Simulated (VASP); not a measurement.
A cell of PbTe (rock salt) near equilibrium:

```
CELL_PARAMETERS angstrom
      0.00000     3.28187     3.28187
      3.28187     0.00000     3.28187
      3.28187     3.28187     0.00000
ATOMIC_POSITIONS crystal
  Te 0.50000 0.50000 0.50000
  Pb 0.00000 0.00000 0.00000
```

Computed with PBE GGA, VASP's PBE PAW potentials (set 64) (plane waves; VASP).

Unless said otherwise, spin-orbit coupling is left out, though it shifts the bands of the heavy elements here.

```tsv
run	ΔE (meV/atom)	σxx	σyy	σzz	largest shear component, with its sign (GPa)	gap (eV)
as it is	0.0	0.08	0.08	0.08	0.00	0.83
after one change	0.2	0.08	0.08	0.08	-0.14	0.78
```
Stress is in GPa, positive when the cell is compressed; gaps are those on the k-mesh, and 0.00 means metallic.

Question: Which change was made?
A) uniaxial strain of +2.0 % along y
B) isotropic strain of +3.0 %
C) shear strain γ_xy = +1.0 %

Answer: C, shear strain γ_xy = +1.0 %

The compound is PbTe in the rock salt structure.
